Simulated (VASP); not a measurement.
The input files of a VASP run:

File KPOINTS:
```
Automatic mesh
0
Gamma
10 10 10
0 0 0
```

POSCAR:
```
HfC
1
    0.0000000000     2.3664000000     2.3664000000
    2.3664000000     0.0000000000     2.3664000000
    2.3664000000     2.3664000000     0.0000000000
Hf C
1 1
Direct
  0.0000000000   0.0000000000   0.0000000000
  0.5000000000   0.5000000000   0.5000000000
```

### INCAR
```
SYSTEM = HfC
PREC = Accurate
ENCUT = 520
EDIFF = 1E-6
NELM = 100
ALGO = Normal
LREAL = .FALSE.
LASPH = .TRUE.
ISMEAR = 1
SIGMA = 0.1
GGA = PE
LMAXMIX = 6
LWAVE = .FALSE.
LCHARG = .FALSE.
ISIF = 2
IBRION = 0
NSW = 3
TEBEG = 300
```

POTCAR, in this order: Hf_pv C (PBE.64 set). Program: vasp_std.

What VASP printed:

**standard output**
```
 POSCAR found type information on POSCAR HfC
 POSCAR found :  2 types and       2 ions
 Reading from existing POTCAR

 -----------------------------------------------------------------------------
|                                                                             |
|     EEEEEEE  RRRRRR   RRRRRR   OOOOOOO  RRRRRR      ###     ###     ###     |
|     E        R     R  R     R  O     O  R     R     ###     ###     ###     |
|     E        R     R  R     R  O     O  R     R     ###     ###     ###     |
|     EEEEE    RRRRRR   RRRRRR   O     O  RRRRRR       #       #       #      |
|     E        R   R    R   R    O     O  R   R                               |
|     E        R    R   R    R   O     O  R    R      ###     ###     ###     |
|     EEEEEEE  R     R  R     R  OOOOOOO  R     R     ###     ###     ###     |
|                                                                             |
|     Fatal error! IBRION=0, but no entry for POTIM on file INCAR. MUST       |
|     be specified!                                                           |
|                                                                             |
|       ---->  I REFUSE TO CONTINUE WITH THIS SICK JOB ... BYE!!! <----       |
|                                                                             |
 -----------------------------------------------------------------------------
```

Q: From input and log, find the fault in this run and mend it.

A: The cause: molecular dynamics (IBRION = 0) was asked for without POTIM. VASP stops with an error: Fatal error! IBRION=0, but no entry for POTIM on file INCAR. MUST be specified! ----> I REFUSE TO CONTINUE WITH THIS SICK JOB ... BYE!!! <---- To mend it, set POTIM to the time step in fs (1 to 2 fs suits most solids). The plain static run on this cell (PBE GGA, plane waves, VASP's PBE PAW potentials (set 64)) converges, and its OSZICAR ends with
```
   1 F= -.20988946E+02 E0= -.20988948E+02  d E =0.371305E-05
```

The compound is HfC in the rock salt structure. The cell was not relaxed at this level.
